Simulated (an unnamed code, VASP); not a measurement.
# InS (In2S2 monolayer) in two plane-wave programs

Aim: how closely do two programs agree when they are given the same cell, functional and k mesh? Of the first pair: The structure shown is the start of the unnamed-code relaxation below; VASP solves that cell, so the two are compared at the walk's first step.

Main program and level: unnamed code; plane waves, with VASP 6.6.1 beside it; PBE with D4.

## Step 1: Starting point

The cell holds 4 atoms: 2 S and 2 In. Its edges and angles: a = 3.900 Å, b = 3.900 Å, c = 33.825 Å, α = 90.0°, β = 90.0°, γ = 120.0°. Vacuum lies along c. The height across the vacuum is the one that the program set for its solve, not the one typed.

## Step 2: unnamed code: relaxation, PBE with D4

The unnamed code runs on its default PAW (the set named soft_2) files.

The two programs are compared at the cell with which this relaxation starts, whose forces are those of its first step.

File input.yaml:

```yaml
crystal:
  lattice:
    - [3.9, 0.0, 0.0]
    - [-1.95, 3.3774990748, 0.0]
    - [0.0, 0.0, 23.0125560982]
  atoms:
    - { symbol: S, position: [0.3333333333, 0.6666666667, 0.3910908446] }
    - { symbol: In, position: [0.0, 0.0, 0.4382945556] }
    - { symbol: In, position: [0.0, 0.0, 0.5617054444] }
    - { symbol: S, position: [0.3333333333, 0.6666666667, 0.6089091554] }
  periodic: [true, true, false]
kpoints:
  mp_grid: { grid: [12, 12, 1] }
hamiltonian:
  xc: pbe
  dispersion: d4
scf:
  occupations: { method: fermi_dirac, width: 0.05 }
  convergence: { dr2_threshold: 1.0e-09 }
relax:
  f_tol: 0.004
  max_steps: 90
  cell: {}
output:
  write_potential: true
  write_density: true
  volumetric_format: npy
```

Run with:

```sh
dft run input.yaml --threads 2 --pin off --max-ram 3072MiB --backend cpu --events-out ev --progress --plain --runs-dir out
```

Numbers of over 12 decimals in the logs are rounded to 6 here.

Log:

```text
Warning: crystal.periodic: the lattice vector that does not repeat stood 0.000° off the slab's normal, 23.013 Å along it as the deck builds it. The run solves the slab on a vector along the normal, 33.825 Å long, with every atom where it was (on the deck's vector they left 18.00 Å outside them, and the widest stretch free of ions among them is 2.84 Å). A fractional position that the run reports is one of the run's ce [...]
Warning: relax.cell: scf.convergence.dr2_threshold = 1e-9 eV is looser than the 1.77480525072e-10 eV advised for a relaxation that steers and ends on the stress (1e-10 eV for each atom of the cell: 4, times the square of relax.cell.stress_2d_tol = 0.05 N/m over 15.0 Å (the atoms' height at the walk's start and 5 Å past either face), 3.331e-2 GPa, over a crystal's default 0.05). What an SCF threshold leaves in a stress goes as its square root, and in the free energy as the threshold itself, and one threshold admits the most on a small cell: [figures from the program's tests cut] Set scf.convergence.dr2_threshold to 1.77480525072e-10 eV or tighter. [rest of the remark cut]
crystal.periodic: the lattice vector that does not repeat stood 0.000° off the slab's normal, 23.013 Å along it as the deck builds it. The run solves the slab on a vector along the normal, 33.825 Å long, with every atom where it was (on the deck's vector they left 18.00 Å outside them, and the widest stretch free of ions among them is 2.84 Å). A fractional position that the run reports is one of the run's cell, which [...]
Engine: dft, aarch64-unknown-linux-gnu
Pseudopotentials: kind: paw
Pseudopotential: S, paw, valence charge 6, recommended cutoff 420 eV (normal), S.paw
Pseudopotential: In, paw, valence charge 13, recommended cutoff 420 eV (normal), In.paw
Functional definition: PBE
  parameter kappa = 0.804
  parameter beta = 0.066725
  exchange = pbe_x(kappa = kappa, mu = beta*pi^2/3)
  correlation = pbe_c(beta = beta)
Crystal: 4 atoms, lattice volume = 445.553 Å³
Basis set: ecut = 420 eV, 8777 PW (Γ), exchange–correlation on 54×54×480 points (8 copies of the dense FFT grid, shifted against one another)
Bands: 23, of which v1, the nominal top of the filled ones, is band 19 counted from 1 (18 counted from 0)
Symmetry: 12 space group operations
Space group: P-6m2 (ITA 187), of the structure as read, at distance tolerance 7.6e-5 Å
[...]
SCF iter   9: F=-13002.872756 eV  HF=-13002.872756 eV  |F-HF|=3.64e-12  |Δ(HF+E_count)|=   2.19e-9  Δρ=1.59e-7  dr2=9.69e-11  ethr=2.63e-12  ⟨swp⟩=11.4  Hψ=3709  notcnv=0
SCF 3 converged in 9 iterations: F = -13002.872756 eV  dr2 = 9.69e-11
relax step   3: F+E_penalty+E_count = -13002.87275577 eV  Δ(F+E_penalty+E_count) = -6.186e-2 eV  max|allowed force component| = 5.534e-2 eV/Å  Δτ_max = 0.0716 Å  P = -0.085 N/m  Ω = 439.515 Å³  energy of the carried Pulay correction = +3.007e-4 eV  fix = [c, alpha, beta]  reactions: c -0.000 N/m  (9 SCF iters, accepted)
[...]
relax step   4: F+E_penalty+E_count = -13002.87318329 eV  Δ(F+E_penalty+E_count) = -4.275e-4 eV  max|allowed force component| = 1.103e-2 eV/Å  Δτ_max = 0.0048 Å  P = -0.041 N/m  Ω = 439.057 Å³  energy of the carried Pulay correction = +3.237e-4 eV  fix = [c, alpha, beta]  reactions: c -0.000 N/m  (7 SCF iters, accepted)
[...]
relax step   5: F+E_penalty+E_count = -13002.87323074 eV  Δ(F+E_penalty+E_count) = -4.745e-5 eV  max|allowed force component| = 1.895e-3 eV/Å  Δτ_max = 0.0014 Å  P = -0.011 N/m  Ω = 438.711 Å³  energy of the carried Pulay correction = +3.411e-4 eV  fix = [c, alpha, beta]  reactions: c -0.000 N/m  (6 SCF iters, accepted)
[...]
relax step   6: F+E_penalty+E_count = -13002.87289622 eV  Δ(F+E_penalty+E_count) = +3.345e-4 eV  max|allowed force component| = 1.821e-3 eV/Å  Δτ_max = 0.0000 Å  P = -0.011 N/m  Ω = 438.711 Å³  fix = [c, alpha, beta]  reactions: c -0.000 N/m  stress off target by 1.15e-2 N/m on what of the cell is left free  SCF on the basis re-selected at this cell (its energy is not comparable with the rows above)  (5 SCF iters)
basis re-selected at this cell: Δ(F+E_penalty+E_count) = +3.345e-4 eV, ΔP = -0.001 N/m vs the last step (what re-selecting the basis moved, of the pressure what is left beyond the Pulay correction that the steps carried, after the strain that the cell walked since its last selection, with what the two solves' SCF thresholds leave and, on support functions, any second-order correction that the steps lacked; it is no m [...]
SCF converged after 5 iterations
Free energy (F): -13002.872896 eV
Harris-Foulkes:  -13002.872896 eV  (|F-HF|=4.37e-11)
Internal energy: -13002.872896 eV  (E = F + TS)
E sigma→0 (E₀):  -13002.872896 eV
Fermi energy:    -5.390167 eV
--- Per-component energies (eV) ---
  E_band       = -596.465477
  E_kinetic    = 698.104285
  E_local      = -65619.472759  (includes V_loc(G=0)·N_el)
  E_nonlocal   = 792.347272
  E_hartree    = 32261.534563
  E_xc         = -623.498420
  E_vxc        = -371.710044  (∫ρ·V_xc dr)
  E_paw        = -9511.879212  (= ΣΔE_a)
  E_vpaw       = -618.802617  (= ΣTr[D̂ρ^β])
  E_aug_tail   = 0.000055  (compensation charges beyond the density's cutoff)
  E_ewald      = 29000.933775
  E_disp       = -0.942455  (pairwise vdW)
  E_smearing   = -0.000000  (= −TS)
  E_closure    = -0.000000  (closes the sum)
  Σ components = -13002.872896   (vs F -13002.872896, Δ=0.00e0)
--- Forces (eV/Å), atoms counted from 1 ---
  atom   1  S      0.00000000     0.00000000     0.00073435
  atom   2  In     0.00000000    -0.00000000    -0.00182113
  atom   3  In     0.00000000    -0.00000000     0.00182113
  atom   4  S      0.00000000     0.00000000    -0.00073435
  max |Σ_I F_I| component: 8.33e-17 eV/Å
--- 2D stress c σ (N/m, compression-positive) ---
       -0.011487       0.000000       0.000000
        0.000000      -0.011487       0.000000
        0.000000       0.000000       0.000000
  P = ½ c Tr σ = -0.0115 N/m
--- Band table (eV; the first three rows and the last of 19) ---
  k-point 0: bands = [... 15 lower, -7.1179, -7.0562, -7.0562, -6.4984, -4.5361, -3.1010, -0.7747, -0.7747]
  k-point 1: bands = [... 15 lower, -7.4036, -7.1980, -7.1275, -6.4523, -4.2201, -2.7620, -1.2133, -0.7105]
  k-point 2: bands = [... 15 lower, -7.9855, -7.4050, -7.3126, -6.4129, -3.6859, -2.4427, -1.6282, -0.6849]
  k-point 18: bands = [... 15 lower, -9.3601, -8.1959, -7.7849, -7.3007, -3.6825, -2.8526, -2.1412, -1.0966]
--- Relaxed structure (5 steps of the walk, 5 accepted, 1 SCFs on fresh bases) ---
  F+E_penalty+E_count = -13002.87289622 eV   max|allowed force component| = 1.821e-3 eV/Å   (the final SCF, on the basis selected at the relaxed cell)
  cell:  # Å, volume = 438.7106 Å³
    - [3.869939, 0.0, 0.0]
    - [-1.934970, 3.351466, 0.0]
    - [0.0, 0.0, 33.825112]
  atoms:
    - { symbol: S, position: [0.333333, 0.666667, 0.263530] }
    - { symbol: In, position: [0.0, -3.700743415524894e-17, 0.298857] }
    - { symbol: In, position: [0.0, -3.700743415524894e-17, 0.381482] }
    - { symbol: S, position: [0.333333, 0.666667, 0.416810] }
```

The job ended after 2.8 min (2 threads of Arm Neoverse N1, shared host).

## Step 3: VASP: single point, PBE with D4, start cell, pair 1

The same cell, functional, mesh and smearing now go to VASP, with its own data sets.

Lines of VASP's logs that name or quote its potential files are left out.

File INCAR:

```
SYSTEM = InS
PREC = Accurate
ENCUT = 400
EDIFF = 1E-06
NELM = 120
ISMEAR = -1
SIGMA = 0.05
LREAL = .FALSE.
ALGO = Normal
GGA = PE
IVDW = 13
NBANDS = 25
LORBIT = 11
LWAVE = .FALSE.
LCHARG = .FALSE.
ISIF = 2
LDIPOL = .TRUE.
IDIPOL = 3
DIPOL = 0.5 0.5 0.34
LVHAR = .TRUE.
LASPH = .TRUE.
GGA_COMPAT = .FALSE.
EFERMI = MIDGAP
NELMDL = -8
```

File POSCAR:

```
InS
1.0
    3.9000000000      0.0000000000      0.0000000000
   -1.9500000000      3.3774990000      0.0000000000
    0.0000000000      0.0000000000     33.8251120000
S In
2 2
Direct
    0.3333333333      0.6666666667      0.2660745070
    0.3333333333      0.6666666667      0.4142648811
    0.0000000000      0.0000000000      0.2981890496
    0.0000000000      0.0000000000      0.3821503385
```

File KPOINTS:

```
Automatic mesh
0
Gamma
12 12 1
0 0 0
```

Potentials, in the order of the species: S and In_d (PBE family, release 64).

Run with:

```sh
mpirun -np 1 vasp_std
```

Log:

```text
[banner, memory and clock lines left out]
running    1 mpi-ranks, on    1 nodes
 distrk:  each k-point on    1 cores,    1 groups
 distr:  one band on    1 cores,    1 groups

 POSCAR found type information on POSCAR S In
 POSCAR found :  2 types and       4 ions
 LDA part: xc-table for (Slater+PW92), standard interpolation
 POSCAR, INCAR and KPOINTS ok, starting setup
 FFT: planning ... GRIDC
 FFT: planning ... GRID_SOFT
 FFT: planning ... GRID
 WAVECAR not read
 entering main loop
       N       E                     dE             d eps       ncg     rms          rms(c)
DAV:   1     0.287507325208E+03    0.28751E+03   -0.13629E+04  1118   0.971E+02
DAV:   2     0.197598923066E+02   -0.26775E+03   -0.26359E+03  1137   0.277E+02
DAV:   3    -0.152382964168E+02   -0.34998E+02   -0.34684E+02  1265   0.122E+02
DAV:   4    -0.161926875219E+02   -0.95439E+00   -0.95225E+00  1200   0.255E+01
DAV:   5    -0.162271588883E+02   -0.34471E-01   -0.34466E-01  1468   0.429E+00
DAV:   6    -0.162283004027E+02   -0.11415E-02   -0.11415E-02  1435   0.646E-01
DAV:   7    -0.162283268652E+02   -0.26463E-04   -0.26462E-04  1515   0.101E-01
DAV:   8    -0.162283276662E+02   -0.80100E-06   -0.80150E-06  1323   0.176E-02    0.959E+00
DAV:   9    -0.154142850742E+02    0.81404E+00   -0.18628E+00  1267   0.208E+01    0.631E+00
DAV:  10    -0.154214818627E+02   -0.71968E-02   -0.97184E-01  1431   0.687E+00    0.162E+00
DAV:  11    -0.154024975823E+02    0.18984E-01   -0.13777E-01  1459   0.425E+00    0.151E+00
DAV:  12    -0.154039299342E+02   -0.14324E-02   -0.12531E-02  1111   0.626E-01    0.607E-01
DAV:  13    -0.154039670382E+02   -0.37104E-04   -0.17818E-03  1471   0.479E-01    0.399E-01
DAV:  14    -0.154040815887E+02   -0.11455E-03   -0.89510E-04  1264   0.260E-01    0.745E-02
[...]
DAV:  21    -0.154043390981E+02   -0.26937E-04   -0.16819E-06   883   0.145E-02    0.956E-03
DAV:  22    -0.154043507393E+02   -0.11641E-04   -0.73201E-07   823   0.777E-03    0.724E-03
DAV:  23    -0.154043548018E+02   -0.40624E-05   -0.45870E-07   870   0.553E-03    0.405E-03
DAV:  24    -0.154043568687E+02   -0.20670E-05   -0.12057E-07   692   0.371E-03    0.179E-03
DAV:  25    -0.154043596155E+02   -0.27468E-05   -0.59216E-08   753   0.222E-03    0.216E-03
DAV:  26    -0.154043613678E+02   -0.17523E-05   -0.27690E-08   738   0.849E-04    0.101E-03
DAV:  27    -0.154043627527E+02   -0.13849E-05   -0.35597E-08   776   0.197E-03    0.782E-04
DAV:  28    -0.154043632174E+02   -0.46471E-06   -0.96939E-09   710   0.122E-03
   1 F= -.16342794E+02 E0= -.16342794E+02  d E =-.305454E-07
```

Hardware: 1 MPI rank of Intel Xeon 6975P-C (Granite Rapids), shared host.

(Part 1 of 2 ends here.)

[Lines on the potential files, build, host, timing and source positions are cut from VASP's logs without a mark.]

[Logs are printed without paths, hosts, clocks, repeated set-up lines and the standing remarks that a program may print on its own settings, such as how far it seeks lower states.]

[Hosts, paths, dates, database ids (printed as entryN), source tags and the programs' standing remarks are cut or masked in the printed files.]

[VASP runs that did not converge can be left out without a line of their own.]
